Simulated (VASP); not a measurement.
# YHg (Pm-3m) in VASP: single point with PBEsol

Aim: the single point of YHg with PBEsol.

Everything below comes from runs of VASP 6.6.1. Logs are shortened: lines on timing, memory, paths and dates and some standing lists are left out, and cuts for length are marked.

## 1. The cell of the first run

The structure is cubic, space group Pm-3m (No. 221). The conventional cell has a = 3.694 Å, b = 3.694 Å, c = 3.694 Å, α = 90.00°, β = 90.00°, γ = 90.00°. Within 4.2 Å of Y (site symmetry m-3m) lie 8 Hg at 3.20 Å and 6 Y at 3.69 Å. Within 4.2 Å of Hg (site symmetry m-3m) lie 8 Y at 3.20 Å and 6 Hg at 3.69 Å.

## 2. Single point, PBEsol

File INCAR:

```
PREC = Accurate
ENCUT = 500
EDIFF = 1E-6
ISMEAR = 0
SIGMA = 0.05
LREAL = False
LASPH = True
NELM = 120
ALGO = Normal
ISIF = 2
LWAVE = False
LCHARG = False
GGA = PS
NBANDS = 18
GGA_COMPAT = False
```

File KPOINTS:

```
Automatic mesh
0
Gamma
  10 10 10
```

File POSCAR:

```
YHg
1.0
    3.6942343609      0.0000000000      0.0000000000
    0.0000000000      3.6942343609      0.0000000000
    0.0000000000      0.0000000000      3.6942343609
Y Hg
1 1
Direct
    0.0000000000      0.0000000000      0.0000000000
    0.5000000000      0.5000000000      0.5000000000
```

Potentials or basis: VASP PAW PBE potentials, release 64 (Y_sv, Hg).

Launch:

```bash
cat potpaw_PBE.64/Y_sv/POTCAR potpaw_PBE.64/Hg/POTCAR > POTCAR
mpirun -np 1 vasp_std > vasp.out
```

OUTCAR:

```text
PREC = Accurate
   ENCUT = 500
   EDIFF = 1E-6
   ISMEAR = 0
   LREAL = False
   LASPH = True
   NELM = 120
   ISIF = 2
   GGA = PS

 ion  position               nearest neighbor table
   1  0.000  0.000  0.000-   2 3.20   2 3.20   2 3.20   2 3.20   2 3.20   2 3.20   2 3.20   2 3.20

   2  0.500  0.500  0.500-   1 3.20   1 3.20   1 3.20   1 3.20   1 3.20   1 3.20   1 3.20   1 3.20

  LATTYP: Found a simple cubic cell.
 ALAT       =     3.6942343609

  Lattice vectors:

 A1 = (   3.6942343609,   0.0000000000,   0.0000000000)
 A2 = (   0.0000000000,   3.6942343609,   0.0000000000)
 A3 = (   0.0000000000,   0.0000000000,   3.6942343609)

Analysis of symmetry for initial positions (statically):
=====================================================================
 Subroutine PRICEL returns:
 Original cell was already a primitive cell.

 Routine SETGRP: Setting up the symmetry group for a
 simple cubic supercell.

 Subroutine GETGRP returns: Found 48 space group operations
 (whereof 48 operations were pure point group operations)
 out of a pool of 48 trial point group operations.

The static configuration has the point symmetry O_h .

Analysis of symmetry for dynamics (positions and initial velocities):
=====================================================================
 Subroutine PRICEL returns:
 Original cell was already a primitive cell.

 Routine SETGRP: Setting up the symmetry group for a
 simple cubic supercell.

 Subroutine GETGRP returns: Found 48 space group operations
 (whereof 48 operations were pure point group operations)
 out of a pool of 48 trial point group operations.

The dynamic configuration has the point symmetry O_h .

 Subroutine INISYM returns: Found 48 space group operations
 (whereof 48 operations are pure point group operations),
 and found     1 'primitive' translations

----------------------------------------------------------------------------------------

                                     Primitive cell

  volume of cell :      50.4166

  direct lattice vectors                    reciprocal lattice vectors
     3.694234361  0.000000000  0.000000000     0.270692085  0.000000000  0.000000000
     0.000000000  3.694234361  0.000000000     0.000000000  0.270692085  0.000000000
     0.000000000  0.000000000  3.694234361     0.000000000  0.000000000  0.270692085

  length of vectors
     3.694234361  3.694234361  3.694234361     0.270692085  0.270692085  0.270692085

[... 79 lines left out ...]
   NELM   =    120;   NELMIN=  2; NELMDL= -5     # of ELM steps
   EDIFF  = 0.1E-05   stopping-criterion for ELM
   LREAL  =      F    real-space projection
   EDIFFG = 0.1E-04   stopping-criterion for IOM
   NSW    =      0    number of steps for IOM
   IBRION =     -1    ionic relax: 0-MD 1-quasi-New 2-CG
   NFREE  =      0    steps in history (QN), initial steepest desc. (CG)
   ISIF   =      2    stress and relaxation
   ISYM   =      2    0-nonsym 1-usesym 2-fastsym
   POTIM  = 0.5000    time-step for ionic-motion
   TEBEG  =    0.0;   TEEND  =   0.0 temperature during run
   PSTRESS=    0.0 pullay stress
   NELECT =      23.0000    total number of electrons
   NUPDOWN=      -1.0000    fix difference up-down
   EMIN   =  10.00;   EMAX   =-10.00  energy-range for DOS
   EFERMI =   0.00;   METHOD = LEGACY
   ISMEAR =     0;   SIGMA  =   0.05  broadening in eV -4-tet -1-fermi 0-gaus
   EFERMI_NEDOS =   21; number of points for ismear=-14 and -15
   IALGO  =     38    algorithm
   IMIX   =      4    mixing-type and parameters
     AMIX     =   0.40;   BMIX     =  1.00
     AMIX_MAG =   1.60;   BMIX_MAG =  1.00
  volume/ion in A,a.u.               =      25.21       170.11
  Fermi-wavevector in a.u.,A,eV,Ry     =   1.260259  2.381543 21.609476  1.588252
  Thomas-Fermi vector in A             =   2.393777
   LORBIT       =      0    0 simple, 1 ext, 2 COOP (PROOUT), +10 PAW based schemes
   GGA     = PS    functional components
   LHFCALC =     F    Hartree Fock is set to
   AEXX    =    0.0000 exact exchange contribution
   IVDW    =     0    specifies the selected vdW correction
   LEPSILON=     F    determine dielectric tensor
   LRPA    =     F    only Hartree local field effects (RPA)
 non-spin polarized calculation
 Gauss-broadening in eV      SIGMA  =   0.05
  energy-cutoff  :      500.00
  volume of cell :       50.42
 maximum number of plane-waves:      1328
 NGX is ok and might be reduce to    28
   NGX = 13   NGY = 13   NGZ = 13

 number of electron      23.0000005 magnetization

 Free energy of the ion-electron system (eV)
  ---------------------------------------------------
  ext. energy  EPLUGINS =         0.00000000
  ---------------------------------------------------
  free energy    TOTEN  =        -8.60497025 eV

  energy without entropy =       -8.60209946  energy(sigma->0) =       -8.60353485

 E-fermi :   3.8309     XC(G=0): -10.7045

 val. band max:        3.8264881045   @ k =   0.4000   0.2000   0.2000
 cond. band min:       3.8353395606   @ k =   0.5000   0.0000   0.0000
 fundamental gap:      0.0088514560
 Fermi energy:         3.8308579370

 k-point     1 :       0.0000    0.0000    0.0000
  band No.  band energies     occupation
      1     -39.3235      2.00000
      2     -19.2204      2.00000
      3     -19.2204      2.00000
      4     -19.2204      2.00000
      5      -4.1411      2.00000
      6      -3.8801      2.00000
[... 481 lines left out ...]
      5      -3.7140      2.00000
      6      -3.5828      2.00000
[... 10 lines left out ...]
     17      10.3702      0.00000
     18      11.5105      0.00000

 [... further k-points ...]

------------------------ aborting loop because EDIFF is reached ----------------------------------------

  FORCE on cell =-STRESS in cart. coord.  units (eV):
  Direction    XX          YY          ZZ          XY          YZ          ZX
  --------------------------------------------------------------------------------------
  -------------------------------------------------------------------------------------
  Total       -0.5094742     -0.5094742     -0.5094742      0.0000000     -0.0000000      0.0000000
  in kB      -16.1904683    -16.1904683    -16.1904683      0.0000000     -0.0000000      0.0000000
  external PRESSURE =     -16.1904683 kB  Pullay stress =       0.0000000 kB

 VOLUME and BASIS-vectors are now :
 -----------------------------------------------------------------------------
  energy-cutoff  :      500.00
  volume of cell :       50.42
      direct lattice vectors                 reciprocal lattice vectors
     3.694234361  0.000000000  0.000000000     0.270692085  0.000000000  0.000000000
     0.000000000  3.694234361  0.000000000     0.000000000  0.270692085  0.000000000
     0.000000000  0.000000000  3.694234361     0.000000000  0.000000000  0.270692085

 POSITION                                       TOTAL-FORCE (eV/Angst)
 -----------------------------------------------------------------------------------
      0.00000      0.00000      0.00000         0.000000      0.000000      0.000000
      1.84712      1.84712      1.84712         0.000000      0.000000      0.000000
 -----------------------------------------------------------------------------------
    total drift:                                0.000000      0.000000      0.000000

  FREE ENERGIE OF THE ION-ELECTRON SYSTEM (eV)
  ---------------------------------------------------
  free  energy   TOTEN  =        -8.6049702508 eV

  energy  without entropy=       -8.6020994582  energy(sigma->0) =       -8.60353485
```

Wall time 28 s (1 thread of Intel Xeon 8481C, shared host); peak memory 0.21 GiB.

What came out:

```
Free energy            : -8.6050 eV
Pressure               : -1.6 GPa
Band gap on the k mesh : zero (an odd number of electrons rules out a gap without spin polarisation)
```

Caveat: the PAW data sets were made with another functional, which shifts forces and pressure a little; spin-orbit coupling is left out, which moves the levels of the heavy elements.
